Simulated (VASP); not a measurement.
Level of theory: PBEsol GGA, VASP's PBE PAW potentials (set 64) (plane waves; VASP).

VASP input:

**KPOINTS**
```
Automatic mesh
0
Gamma
5 5 5
0 0 0
```

**INCAR**
```
# general
SYSTEM  = Cr2O3
PREC    = Accurate
ENCUT   = 520
LREAL   = .FALSE.
LASPH   = .TRUE.

# electronic loop
EDIFF   = 1E-6
NELM    = 100
ALGO    = Normal
LMAXMIX = 4

# smearing
ISMEAR  = 0
SIGMA   = 0.05

# functional
GGA     = PS

# spin
ISPIN   = 2
MAGMOM  = -3.0 -3.0 3.0 3.0 0.0 0.0 0.0 0.0 0.0 0.0

# ions
IBRION  = 2
NSW     = 60
ISIF    = 3
EDIFFG  = -0.02

# output
LWAVE   = .FALSE.
LCHARG  = .FALSE.
LORBIT  = 10
```

File POSCAR:
```
Cr2O3
1
    4.7765481790    -2.4279737425     0.0396095234
    4.7765481790     2.4279737425     0.0396095234
    3.5091302265     0.0000000000     4.0494502508
Cr O
4 6
Direct
  0.8443165919   0.8443165919   0.8443165919
  0.3443165919   0.3443165919   0.3443165919
  0.1556834081   0.1556834081   0.1556834081
  0.6556834081   0.6556834081   0.6556834081
  0.4352123691   0.0647876309   0.7500000000
  0.0647876309   0.7500000000   0.4352123691
  0.5647876309   0.9352123691   0.2500000000
  0.2500000000   0.5647876309   0.9352123691
  0.9352123691   0.2500000000   0.5647876309
  0.7500000000   0.4352123691   0.0647876309
```

POTCAR, in this order: Cr_pv O (PBE.64 set). Program: vasp_std.

The resulting files:

OSZICAR:
```
       N       E                     dE             d eps       ncg     rms          rms(c)
DAV:   1     0.122012182035E+04    0.12201E+04   -0.46926E+04  3864   0.197E+03
DAV:   2     0.794152457407E+02   -0.11407E+04   -0.11013E+04  3856   0.593E+02
DAV:   3    -0.100646423488E+03   -0.18006E+03   -0.17632E+03  4996   0.210E+02
DAV:   4    -0.109245675769E+03   -0.85993E+01   -0.81016E+01  4480   0.441E+01
DAV:   5    -0.109486792147E+03   -0.24112E+00   -0.24063E+00  4792   0.739E+00    0.473E+01
DAV:   6    -0.944559301767E+02    0.15031E+02   -0.18257E+02  4952   0.846E+01    0.263E+01
DAV:   7    -0.923926028396E+02    0.20633E+01   -0.36600E+01  5140   0.464E+01    0.165E+01
DAV:   8    -0.923598435071E+02    0.32759E-01   -0.21262E+00  4584   0.864E+00    0.829E+00
DAV:   9    -0.923348132194E+02    0.25030E-01   -0.10730E+00  5126   0.640E+00    0.236E+00
DAV:  10    -0.923022285125E+02    0.32585E-01   -0.18033E-01  4596   0.362E+00    0.893E-01
DAV:  11    -0.922998306268E+02    0.23979E-02   -0.38829E-02  5314   0.136E+00    0.406E-01
DAV:  12    -0.922998739058E+02   -0.43279E-04   -0.20258E-03  4534   0.284E-01    0.197E-01
DAV:  13    -0.922997713959E+02    0.10251E-03   -0.99875E-04  4566   0.161E-01    0.760E-02
DAV:  14    -0.922997565067E+02    0.14889E-04   -0.23052E-04  4500   0.122E-01    0.378E-02
DAV:  15    -0.922997592613E+02   -0.27546E-05   -0.27179E-05  4704   0.298E-02    0.127E-02
DAV:  16    -0.922997602259E+02   -0.96464E-06   -0.26894E-06  2996   0.900E-03
   1 F= -.92299760E+02 E0= -.92299760E+02  d E =-.922998E+02  mag=     0.0000
       N       E                     dE             d eps       ncg     rms          rms(c)
DAV:   1    -0.922944829225E+02    0.52763E-02   -0.38298E-01  5148   0.878E+00    0.354E-01
DAV:   2    -0.923003143144E+02   -0.58314E-02   -0.59079E-02  3898   0.153E+00    0.209E-01
DAV:   3    -0.923004949472E+02   -0.18063E-03   -0.20734E-03  5156   0.283E-01    0.109E-01
DAV:   4    -0.923004294660E+02    0.65481E-04   -0.20123E-04  5644   0.999E-02    0.735E-02
DAV:   5    -0.923004153039E+02    0.14162E-04   -0.64330E-05  5696   0.769E-02    0.302E-02
DAV:   6    -0.923004168627E+02   -0.15588E-05   -0.93388E-06  4004   0.269E-02    0.193E-02
DAV:   7    -0.923004167080E+02    0.15471E-06   -0.12821E-06  2078   0.842E-03
   2 F= -.92300417E+02 E0= -.92300417E+02  d E =-.656482E-03  mag=    -0.0000
```

OUTCAR:
```
------------------------ aborting loop because EDIFF is reached ----------------------------------------
  FORCE on cell =-STRESS in cart. coord.  units (eV):
  Direction    XX          YY          ZZ          XY          YZ          ZX
  --------------------------------------------------------------------------------------
  Total        0.1775361     -0.0061746      0.0121790     -0.0000000     -0.0000000      0.0580667
  in kB        3.0521038     -0.1061497      0.2093745     -0.0000000     -0.0000000      0.9982513
  external PRESSURE =       1.0517762 kB  Pullay stress =       0.0000000 kB
  volume of cell :       93.20
      direct lattice vectors                 reciprocal lattice vectors
     4.778156179 -2.426756424  0.040854866     0.105424663 -0.206036335 -0.091433483
     4.778156179  2.426756424  0.040854866     0.105424663  0.206036335 -0.091433483
     3.511373675 -0.000000000  4.048685170    -0.002127659  0.000000000  0.248839058
 POSITION                                       TOTAL-FORCE (eV/Angst)
 -----------------------------------------------------------------------------------
     11.03012     -0.00000      3.48637        -0.011745     -0.000000     -0.003712
      4.49627     -0.00000      1.42117        -0.011745     -0.000000     -0.003712
      2.03757     -0.00000      0.64403         0.011745     -0.000000      0.003712
      8.57141     -0.00000      2.70923         0.011745     -0.000000      0.003712
      5.02261     -0.89990      3.05694         0.000000      0.015211     -0.000000
      5.42112      1.66333      1.79613         0.003970     -0.007606     -0.012561
      8.04508      0.89990      1.07345        -0.000000     -0.015211      0.000000
      7.17681      0.76343      3.82047         0.003970      0.007606     -0.012561
      7.64656     -1.66333      2.33427        -0.003970      0.007606      0.012561
      5.89088     -0.76343      0.30993        -0.003970     -0.007606      0.012561
 -----------------------------------------------------------------------------------
    total drift:                               -0.000000      0.000000     -0.000000
  FREE ENERGIE OF THE ION-ELECTRON SYSTEM (eV)
  ---------------------------------------------------
  free  energy   TOTEN  =       -92.3004167080 eV

  energy  without entropy=      -92.3004167080  energy(sigma->0) =      -92.30041671

 total charge

# of ion       s       p       d       tot
------------------------------------------
    1        0.307   6.385   4.154  10.846
    2        0.307   6.385   4.154  10.846
    3        0.307   6.385   4.154  10.846
    4        0.307   6.385   4.154  10.846
    5        1.553   3.491   0.000   5.044
    6        1.553   3.491   0.000   5.044
    7        1.553   3.491   0.000   5.044
    8        1.553   3.491   0.000   5.044
    9        1.553   3.491   0.000   5.044
   10        1.553   3.491   0.000   5.044
--------------------------------------------------
tot         10.544  46.484  16.617  73.645

 magnetization (x)

# of ion       s       p       d       tot
------------------------------------------
    1       -0.012  -0.026  -2.489  -2.527
    2       -0.012  -0.026  -2.489  -2.527
    3        0.012   0.026   2.489   2.527
    4        0.012   0.026   2.489   2.527
    5        0.000   0.000   0.000   0.000
    6        0.000   0.000   0.000   0.000
    7        0.000   0.000   0.000   0.000
    8        0.000   0.000   0.000   0.000
    9        0.000   0.000   0.000   0.000
   10        0.000   0.000   0.000   0.000
--------------------------------------------------
tot          0.000   0.000  -0.000  -0.000

 reached required accuracy - stopping structural energy minimisation
```
(Selected blocks of OUTCAR.)

**CONTCAR**
```
Cr2O3
   1.00000000000000
     4.7781561788910718   -2.4267564237055397    0.0408548662099590
     4.7781561788910718    2.4267564237055397    0.0408548662099590
     3.5113736748740658   -0.0000000000000000    4.0486851704068947
  Cr              O
     4     6
Direct
     0.8440756829857649    0.8440756829857649    0.8440756829857649
     0.3440756829857648    0.3440756829857648    0.3440756829857648
     0.1559243170142352    0.1559243170142352    0.1559243170142352
     0.6559243170142351    0.6559243170142351    0.6559243170142351
     0.4354120651461142    0.0645879348538858    0.7500000000000000
     0.0645879348538858    0.7500000000000000    0.4354120651461142
     0.5645879348538858    0.9354120651461142    0.2500000000000000
     0.2500000000000000    0.5645879348538858    0.9354120651461142
     0.9354120651461142    0.2500000000000000    0.5645879348538858
     0.7500000000000000    0.4354120651461142    0.0645879348538858
```

The compound is Cr2O3 in the corundum structure. This run relaxes it. Symmetry was kept, so distortions that lower it aren't found. The start is the result of an earlier pass.
